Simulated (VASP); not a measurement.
# LiRh in VASP: a series of runs, part 2 of 2

VASP 6.6.1. The steps go on from the part before.

### Step 4. Relaxation of cell and atoms, PBEsol

This run uses another cell than the first one, of 17.36 Å³/atom.

Input file INCAR:

```
SYSTEM = LiRh
ALGO = Normal ; EDIFF = 1E-7
EDIFFG = -0.01 ; ENCUT = 750
GGA = PS ; GGA_COMPAT = .False.
IBRION = 2 ; ISIF = 3
ISMEAR = -1 ; LASPH = .True.
LCHARG = .False. ; LREAL = .False.
LWAVE = .False. ; NELM = 120
NELMIN = 4 ; NSW = 60
PREC = Accurate ; SIGMA = 0.05
```

Input file KPOINTS:

```
k-points
0
Gamma
  5 5 5
  0 0 0
```

Input file POSCAR:

```
LiRh
1.0
    0.0000000000      4.1100000000      4.1100000000
    4.1100000000      0.0000000000      4.1100000000
    4.1100000000      4.1100000000      0.0000000000
Rh Li
4 4
Direct
    0.0000000000      0.0000000000      0.0000000000
    0.5000000000      0.0000000000      0.0000000000
    0.5000000000      0.0000000000      0.5000000000
    0.5000000000      0.5000000000      0.0000000000
    0.0000000000      0.0000000000      0.5000000000
    0.0000000000      0.5000000000      0.0000000000
    0.0000000000      0.5000000000      0.5000000000
    0.5000000000      0.5000000000      0.5000000000
```

Potentials or basis: VASP PAW PBE potentials, release 64 (Rh_pv, Li_sv).

Started as:

```
$ cat potpaw_PBE.64/Rh_pv/POTCAR potpaw_PBE.64/Li_sv/POTCAR > POTCAR
$ mpirun -np 1 vasp_std > vasp.out
```

OUTCAR:

```text
SYSTEM = LiRh
   EDIFF = 1E-7
   EDIFFG = -0.01
   ENCUT = 750
   GGA = PS
   IBRION = 2
   ISIF = 3
   ISMEAR = -1
   LASPH = .True.
   LREAL = .False.
   NELM = 120
   NELMIN = 4
   NSW = 60
   PREC = Accurate

 ion  position               nearest neighbor table
   1  0.000  0.000  0.000-   2 2.91   5 2.91   6 2.91   3 2.91   5 2.91   7 2.91   4 2.91   6 2.91
                             7 2.91   2 2.91   3 2.91   4 2.91
   2  0.500  0.000  0.000-   1 2.91   3 2.91   4 2.91   3 2.91   5 2.91   8 2.91   4 2.91   6 2.91
                             8 2.91   1 2.91   5 2.91   6 2.91
   3  0.500  0.000  0.500-   2 2.91   5 2.91   8 2.91   1 2.91   2 2.91   4 2.91   4 2.91   7 2.91
                             8 2.91   1 2.91   5 2.91   7 2.91
   4  0.500  0.500  0.000-   2 2.91   6 2.91   8 2.91   3 2.91   7 2.91   8 2.91   1 2.91   2 2.91
                             3 2.91   1 2.91   6 2.91   7 2.91
   5  0.000  0.000  0.500-   1 2.91   3 2.91   1 2.91   2 2.91   2 2.91   3 2.91
   6  0.000  0.500  0.000-   1 2.91   4 2.91   1 2.91   2 2.91   2 2.91   4 2.91
[... 313 lines left out ...]

 number of electron      71.9999992 magnetization

------------------------ aborting loop because EDIFF is reached ----------------------------------------
[... 79 lines left out ...]
--------------------------------------- Ionic step       16  -------------------------------------------

 number of electron      71.9999992 magnetization

 Free energy of the ion-electron system (eV)
  ---------------------------------------------------
  ext. energy  EPLUGINS =         0.00000000
  ---------------------------------------------------
  free energy    TOTEN  =       -41.42026957 eV

  energy without entropy =      -41.35597314  energy(sigma->0) =      -41.38812136

 E-fermi :   6.6950     XC(G=0): -11.5019

 val. band max:        6.6865333541   @ k =   0.4000   0.4000   0.0000
 cond. band min:       6.7338069890   @ k =  -0.4000   0.4000   0.2000
 fundamental gap:      0.0472736349
 Fermi energy:         6.6949676206

 k-point     1 :       0.0000    0.0000    0.0000
  band No.  band energies     occupation
      1     -39.7976      2.00000
      2     -39.2885      2.00000
      3     -39.2885      2.00000
      4     -39.2885      2.00000
      5     -39.0564      2.00000
      6     -39.0564      2.00000
[... 484 lines left out ...]
  FREE ENERGIE OF THE ION-ELECTRON SYSTEM (eV)
  ---------------------------------------------------
  free  energy   TOTEN  =       -41.4202695728 eV

  energy  without entropy=      -41.3559731434  energy(sigma->0) =      -41.38812136

 reached required accuracy - stopping structural energy minimisation
```

OSZICAR:

```text
N       E                     dE             d eps       ncg     rms          rms(c)
DAV:   1     0.920140223253E+03    0.92014E+03   -0.49246E+04   876   0.233E+03
[... 124 lines left out ...]
DAV:   1    -0.414205557877E+02   -0.31405E-03   -0.37612E-03   907   0.472E-01    0.125E-01
DAV:   2    -0.414203331854E+02    0.22260E-03   -0.23116E-03   934   0.295E-01    0.587E-02
DAV:   3    -0.414202684769E+02    0.64708E-04   -0.25377E-04   926   0.993E-02    0.140E-02
DAV:   4    -0.414202693721E+02   -0.89517E-06   -0.12524E-05   928   0.166E-02    0.294E-03
DAV:   5    -0.414202694444E+02   -0.72279E-07   -0.29497E-06  1054   0.794E-03    0.189E-03
DAV:   6    -0.414202695740E+02   -0.12964E-06   -0.18055E-07   525   0.288E-03    0.421E-04
DAV:   7    -0.414202695728E+02    0.12587E-08   -0.24903E-08   430   0.100E-03
  16 F= -.41420270E+02 E0= -.41388121E+02  d E =-.573531E-04
```

Wall time 11 min (1 thread of Intel Xeon 6975P-C (Granite Rapids), shared host); peak memory 0.46 GiB.

Results:

```
Free energy                           : -41.4203 eV
Relaxed volume                        : 12.91 Å³/atom
Relaxed cell                          : a = 5.267 Å, b = 5.267 Å, c = 5.267 Å, α = 60.00°, β = 60.00°, γ = 60.00°
Space group after relaxing (to 0.1 Å) : Fd-3m (No. 227)
Energy gained by relaxing             : 344.7 meV/atom
Ionic steps                           : 16
Pressure after relaxing               : -0.1 GPa
Band gap on the k mesh                : zero (bands 36 and 37 overlap by 1.00 eV)
```

Step by step:
| step | energy change (eV) | largest force (eV/Å) | pressure (GPa) | volume (Å³) |
| --- | --- | --- | --- | --- |
| 1 | 0.0000 | 0.0000 | -18.60 | 138.85 |
| 2 | -2.7525 | 0.0000 | 1.64 | 102.17 |
| 3 | -2.7572 | 0.0000 | -0.20 | 103.40 |
| 4 | -2.7572 | 0.0000 | -0.19 | 103.39 |
| 5 | -2.7572 | 0.0000 | -0.19 | 103.39 |
| 6 | -2.7572 | 0.0000 | -0.19 | 103.39 |
| 7 | -2.7572 | 0.0000 | -0.19 | 103.39 |
| 8 | -2.7572 | 0.0000 | -0.19 | 103.39 |
| 9 | -2.7572 | 0.0000 | -0.19 | 103.39 |
| 10 | -2.7572 | 0.0000 | -0.19 | 103.39 |
| 11 | -2.7572 | 0.0000 | -0.19 | 103.39 |
| 12 | -2.7572 | 0.0000 | -0.18 | 103.38 |
| 13 | -2.7572 | 0.0000 | -0.15 | 103.38 |
| 14 | -2.7572 | 0.0000 | -0.16 | 103.37 |
| 15 | -2.7572 | 0.0000 | -0.13 | 103.35 |
| 16 | -2.7572 | 0.0000 | -0.09 | 103.31 |

Final structure:
```
Rh Li
1.0
     0.00000    3.72425    3.72425
     3.72425    0.00000    3.72425
     3.72425    3.72425    0.00000
Rh Li
4 4
Direct
  0.00000 0.00000 0.00000
  0.50000 0.00000 0.00000
  0.50000 0.00000 0.50000
  0.50000 0.50000 0.00000
  0.00000 0.00000 0.50000
  0.00000 0.50000 0.00000
  0.00000 0.50000 0.50000
  0.50000 0.50000 0.50000
```

Caveat: the volume moved by over 15 % at a fixed basis, so the end points are rough; the PAW data sets were made with another functional, which shifts forces and pressure a little.

### Step 5. Summary

| task | potentials or basis | cell | gap on the mesh (eV) | pressure (GPa) |
| --- | --- | --- | --- | --- |
| single point | VASP PAW PBE potentials, release 64 (Rh_pv, Li_sv) | a = 5.265 Å, angles 60.0°, 8 atoms, atomic positions A | none | 0.0 |
| single point | VASP PAW PBE potentials, release 64 (Li_sv, Rh_pv) | a = 5.264, b = 5.265, c = 5.265 Å, angles 90.0, 60.0, 60.0°, 8 atoms, atomic positions B | none | 0.0 |
| relaxation of cell and atoms | VASP PAW PBE potentials, release 64 (Rh_pv, Li_sv) | relaxed from a = 5.812 Å, angles 60.0°, 8 atoms, atomic positions A | none | -0.1 |

Alike in all rows: level PBEsol; no spin polarisation; k mesh 5 × 5 × 5; cutoff (eV) 750; smearing fermi-dirac 0.05 eV.

Caveats: the PAW data sets were made with another functional, which shifts forces and pressure a little; the volume moved by over 15 % at a fixed basis, so the end points are rough (at least some runs).

Total energies depend on the potentials used, so only differences within one code and one set of settings carry meaning.
